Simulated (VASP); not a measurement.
# GaHBr₂O: constrained RPA: how the levels kept from screening move one pair's Coulomb integrals

GaHBr₂O, molecule in box, 5 atoms in the cell. PBE, constrained RPA for the effective Coulomb interaction; PAW potentials O_GW, Ga_d_GW, Br_GW, H_GW (PBE set).

Room added around the molecule (Å): 8; Target states: HOMO and LUMO; Empty bands asked for: 388; Cutoff of the response function (eV): 80.

## Input

INCAR.step1:
```
SYSTEM = GaHBr2O
  ENCUT = 420
  PREC = Accurate
  ISMEAR = -1
  SIGMA = 0.02
  LASPH = .True.
  EDIFF = 1E-7
  GGA = PE
  ALGO = Normal
  NELM = 150
  LWAVE = .True.
  LCHARG = .False.
```

INCAR.step2, as INCAR.step1 but for:
```
- NELM = 150
+ NELM = 40
+ NELMIN = 12
+ NBANDS = 405
+ LOPTICS = .True.
```

INCAR.step3:
```
SYSTEM = GaHBr2O
  ENCUT = 420
  PREC = Accurate
  ISMEAR = -1
  SIGMA = 0.02
  LASPH = .True.
  GGA = PE
  ALGO = CRPA
  NBANDS = 408
  ENCUTGW = 80
  PRECFOCK = Fast
  LOCALIZED_BASIS = BLOCH
  LWAVE = .False.
  LCHARG = .False.
  NTARGET_STATES = 17 18
```

INCAR.step4, as INCAR.step3 but for:
```
+ NCRPA_BANDS = 17 18
```

INCAR.step5 to INCAR.step6 change the same tag again: NCRPA_BANDS = 16 17 18 19, 15 16 17 18 19 20.

KPOINTS:
```
k-points
0
Gamma
  1 1 1
```

POSCAR:
```
GaHBr2O
1.0
   11.3400000000      0.0000000000      0.0000000000
    0.0000000000     11.2800000000      0.0000000000
    0.0000000000      0.0000000000     10.1000000000
O Ga Br H
1 1 2 1
Direct
    0.4941402100      0.6118129500      0.5100000000
    0.4982936500      0.4552615200      0.5042376200
    0.6473148200      0.3547473400      0.6039207900
    0.3526851800      0.3596498300      0.3960792100
    0.5593871300      0.6452526600      0.5579108900
```

Commands (each step's output is kept before the next begins):
```
cat potpaw_PBE.64/O_GW/POTCAR potpaw_PBE.64/Ga_d_GW/POTCAR potpaw_PBE.64/Br_GW/POTCAR potpaw_PBE.64/H_GW/POTCAR > POTCAR
cp INCAR.step1 INCAR
mpirun -np 4 vasp_std > vasp.out
cp INCAR.step2 INCAR
mpirun -np 4 vasp_std > vasp.out
cp INCAR.step3 INCAR
mpirun -np 4 vasp_std > vasp.out
rm WFULL*.tmp
cp INCAR.step4 INCAR
mpirun -np 4 vasp_std > vasp.out
rm WFULL*.tmp
cp INCAR.step5 INCAR
mpirun -np 4 vasp_std > vasp.out
rm WFULL*.tmp
cp INCAR.step6 INCAR
mpirun -np 4 vasp_std > vasp.out
```

## Result

- Smallest screened Coulomb mean in the table (eV): 5.71
- Largest (eV): 5.74

The same integrals with different levels kept from screening:

| Transitions left out of the screening | Number of target states | Screened Coulomb mean (eV) | Screened exchange between states (eV) | Bare exchange between states (eV) |
|---|---|---|---|---|
| nothing | 2 | 5.71 | 0.14 | 0.22 |
| HOMO and LUMO (bands 17 to 18) | 2 | 5.71 | 0.15 | 0.22 |
| HOMO-1 to LUMO+1 (bands 16 to 19) | 2 | 5.72 | 0.15 | 0.22 |
| HOMO-2 to LUMO+2 (bands 15 to 20) | 2 | 5.74 | 0.16 | 0.22 |

Target levels:

| Band | Energy (eV) | Occupation |
|---|---|---|
| 17 | -6.88 | 1.00 |
| 18 | -2.41 | 0.00 |

VASP 6.6.1 took 166 s on 4 cores (Intel Xeon 6975P-C (Granite Rapids)), a shared host.
